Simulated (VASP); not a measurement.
# SeBr2 (Fm-3m) in VASP: single point with r2SCAN

Aim: the single point of SeBr2 with r2SCAN.

Program: VASP 6.6.1. These are calculated values, not measurements. Logs are shortened: lines on timing, memory, paths and dates and some standing lists are left out, and cuts for length are marked.

## Step 1: The cell of the first run

It takes space group Fm-3m (No. 225, cubic). Conventional cell: a = 7.706 Å, b = 7.706 Å, c = 7.706 Å, α = 90.00°, β = 90.00°, γ = 90.00°. Se (site symmetry m-3m) has 8 Br at 3.34 Å within 4.4 Å. Within 4.4 Å of Br (site symmetry -43m) lie 4 Se at 3.34 Å and 6 Br at 3.85 Å.

## Step 2: Single point, r2SCAN

POSCAR

```
SeBr2
1.0
    0.0000000000      3.8527940000      3.8527940000
    3.8527940000      0.0000000000      3.8527940000
    3.8527940000      3.8527940000      0.0000000000
Se Br
1 2
Direct
    0.0000000000      0.0000000000      0.0000000000
    0.2500000000      0.2500000000      0.2500000000
    0.7500000000      0.7500000000      0.7500000000
```

INCAR.step1

```
PREC = Accurate
ENCUT = 550
ISMEAR = -1
SIGMA = 0.1
LREAL = False
LASPH = True
NELM = 120
NBANDS = 17
GGA = PE
ALGO = Normal
EDIFF = 1E-5
LWAVE = True
LCHARG = False
GGA_COMPAT = False
```

INCAR.step2

```
PREC = Accurate
ENCUT = 550
EDIFF = 1E-6
ISMEAR = -1
SIGMA = 0.1
LREAL = False
LASPH = True
NELM = 120
ALGO = Normal
ISIF = 2
LWAVE = False
LCHARG = False
METAGGA = R2SCAN
LMIXTAU = True
NBANDS = 17
ISTART = 1
GGA_COMPAT = False
```

KPOINTS

```
regular mesh
0
Gamma
  8 8 8
```

Potentials or basis: VASP PAW PBE potentials, release 64 (Se, Br).

Launch:

```sh
$ cat potpaw_PBE.64/Se/POTCAR potpaw_PBE.64/Br/POTCAR > POTCAR
$ cp INCAR.step1 INCAR
$ mpirun -np 1 vasp_std > vasp.out
$ cp INCAR.step2 INCAR
$ mpirun -np 1 vasp_std > vasp.out
```

OUTCAR:

```text
PREC = Accurate
   ENCUT = 550
   EDIFF = 1E-6
   ISMEAR = -1
   LREAL = False
   LASPH = True
   NELM = 120
   ISIF = 2
   METAGGA = R2SCAN
   ISTART = 1

 ion  position               nearest neighbor table
   1  0.000  0.000  0.000-
   2  0.250  0.250  0.250-
   3  0.750  0.750  0.750-

  LATTYP: Found a face centered cubic cell.
 ALAT       =     7.7055880000

  Lattice vectors:

 A1 = (   0.0000000000,   3.8527940000,   3.8527940000)
 A2 = (   3.8527940000,   0.0000000000,   3.8527940000)
 A3 = (   3.8527940000,   3.8527940000,   0.0000000000)

Analysis of symmetry for initial positions (statically):
=====================================================================
 Subroutine PRICEL returns:
 Original cell was already a primitive cell.

 Routine SETGRP: Setting up the symmetry group for a
 face centered cubic supercell.

 Subroutine GETGRP returns: Found 48 space group operations
 (whereof 48 operations were pure point group operations)
 out of a pool of 48 trial point group operations.

The static configuration has the point symmetry O_h .

Analysis of symmetry for dynamics (positions and initial velocities):
=====================================================================
 Subroutine PRICEL returns:
 Original cell was already a primitive cell.

 Routine SETGRP: Setting up the symmetry group for a
 face centered cubic supercell.

 Subroutine GETGRP returns: Found 48 space group operations
 (whereof 48 operations were pure point group operations)
 out of a pool of 48 trial point group operations.

The dynamic configuration has the point symmetry O_h .

 Subroutine INISYM returns: Found 48 space group operations
 (whereof 48 operations are pure point group operations),
 and found     1 'primitive' translations

----------------------------------------------------------------------------------------

                                     Primitive cell

  volume of cell :     114.3819

  direct lattice vectors                    reciprocal lattice vectors
     0.000000000  3.852794000  3.852794000    -0.129775950  0.129775950  0.129775950
     3.852794000  0.000000000  3.852794000     0.129775950 -0.129775950  0.129775950
     3.852794000  3.852794000  0.000000000     0.129775950  0.129775950 -0.129775950

  length of vectors
     5.448673528  5.448673528  5.448673528     0.224778538  0.224778538  0.224778538

  position of ions in fractional coordinates (direct lattice)
[... 81 lines left out ...]
   EDIFF  = 0.1E-05   stopping-criterion for ELM
   LREAL  =      F    real-space projection
   EDIFFG = 0.1E-04   stopping-criterion for IOM
   NSW    =      0    number of steps for IOM
   IBRION =     -1    ionic relax: 0-MD 1-quasi-New 2-CG
   NFREE  =      0    steps in history (QN), initial steepest desc. (CG)
   ISIF   =      2    stress and relaxation
   ISYM   =      2    0-nonsym 1-usesym 2-fastsym
   POTIM  = 0.5000    time-step for ionic-motion
   TEBEG  =    0.0;   TEEND  =   0.0 temperature during run
   PSTRESS=    0.0 pullay stress
   NELECT =      20.0000    total number of electrons
   NUPDOWN=      -1.0000    fix difference up-down
   EMIN   =  10.00;   EMAX   =-10.00  energy-range for DOS
   EFERMI =   0.00;   METHOD = LEGACY
   ISMEAR =    -1;   SIGMA  =   0.10  broadening in eV -4-tet -1-fermi 0-gaus
   EFERMI_NEDOS =   21; number of points for ismear=-14 and -15
   IALGO  =     38    algorithm
   IMIX   =      4    mixing-type and parameters
     AMIX     =   0.40;   BMIX     =  1.00
     AMIX_MAG =   1.60;   BMIX_MAG =  1.00
  volume/ion in A,a.u.               =      38.13       257.30
  Fermi-wavevector in a.u.,A,eV,Ry     =   0.915445  1.729941 11.402226  0.838040
  Thomas-Fermi vector in A             =   2.040188
   LORBIT       =      0    0 simple, 1 ext, 2 COOP (PROOUT), +10 PAW based schemes
   METAGGA = R2SCAN    functional components
   LHFCALC =     F    Hartree Fock is set to
   AEXX    =    0.0000 exact exchange contribution
   IVDW    =     0    specifies the selected vdW correction
   LEPSILON=     F    determine dielectric tensor
   LRPA    =     F    only Hartree local field effects (RPA)
 non-spin polarized calculation
  energy-cutoff  :      550.00
  volume of cell :      114.38
 maximum number of plane-waves:      3383
 NGX is ok and might be reduce to    42
   NGX = 21   NGY = 21   NGZ = 21

 number of electron      19.9999995 magnetization

 Free energy of the ion-electron system (eV)
  ---------------------------------------------------
  ext. energy  EPLUGINS =         0.00000000
  ---------------------------------------------------
  free energy    TOTEN  =       -38.32335678 eV

  energy without entropy =      -38.11656160  energy(sigma->0) =      -38.21995919

 E-fermi :  -0.9195     XC(G=0):  -7.8707

 val. band max:       -0.9288022717   @ k =  -0.2500   0.3750   0.1250
 cond. band min:      -0.9013269193   @ k =  -0.3750   0.1250   0.0000
 fundamental gap:      0.0274753524
 Fermi energy:        -0.9195393392

 k-point     1 :       0.0000    0.0000    0.0000
  band No.  band energies     occupation
      1     -15.7507      2.00000
      2     -14.9821      2.00000
      3     -13.1823      2.00000
      4      -3.1559      2.00000
      5      -3.1559      2.00000
      6      -3.1559      2.00000
[... 457 lines left out ...]
      4      -4.1805      2.00000
      5      -3.7286      2.00000
      6      -3.6433      2.00000
[... 9 lines left out ...]
     16       8.5100      0.00000
     17      10.0458      0.00000

 [... further k-points ...]

------------------------ aborting loop because EDIFF is reached ----------------------------------------

  FORCE on cell =-STRESS in cart. coord.  units (eV):
  Direction    XX          YY          ZZ          XY          YZ          ZX
  --------------------------------------------------------------------------------------
  -------------------------------------------------------------------------------------
  Total       -3.5811911     -3.5811911     -3.5811911      0.0000000      0.0000000      0.0000000
  in kB      -50.1626781    -50.1626781    -50.1626781      0.0000000      0.0000000      0.0000000
  external PRESSURE =     -50.1626781 kB  Pullay stress =       0.0000000 kB

 VOLUME and BASIS-vectors are now :
 -----------------------------------------------------------------------------
  energy-cutoff  :      550.00
  volume of cell :      114.38
      direct lattice vectors                 reciprocal lattice vectors
     0.000000000  3.852794000  3.852794000    -0.129775950  0.129775950  0.129775950
     3.852794000  0.000000000  3.852794000     0.129775950 -0.129775950  0.129775950
     3.852794000  3.852794000  0.000000000     0.129775950  0.129775950 -0.129775950

 POSITION                                       TOTAL-FORCE (eV/Angst)
 -----------------------------------------------------------------------------------
      0.00000      0.00000      0.00000        -0.000000      0.000000     -0.000000
      1.92640      1.92640      1.92640        -0.000000     -0.000000     -0.000000
      5.77919      5.77919      5.77919         0.000000      0.000000      0.000000
 -----------------------------------------------------------------------------------
    total drift:                               -0.000000     -0.000000     -0.000000

  FREE ENERGIE OF THE ION-ELECTRON SYSTEM (eV)
  ---------------------------------------------------
  free  energy   TOTEN  =       -38.3233567762 eV

  energy  without entropy=      -38.1165615990  energy(sigma->0) =      -38.21995919
```

Run time: 5.7 min. Hardware: 1 thread of Intel Xeon (Emerald Rapids), shared host; peak memory 0.31 GiB.

Results:

```
Free energy            : -38.3234 eV
Pressure               : -5.0 GPa
Band gap on the k mesh : zero (bands 10 and 11 overlap by 0.20 eV)
```

Caveat: the cell stands under tension; the PAW data sets were made with another functional, which shifts forces and pressure a little.

The gap in the log of VASP goes by the Fermi energy; the results here count the filled bands.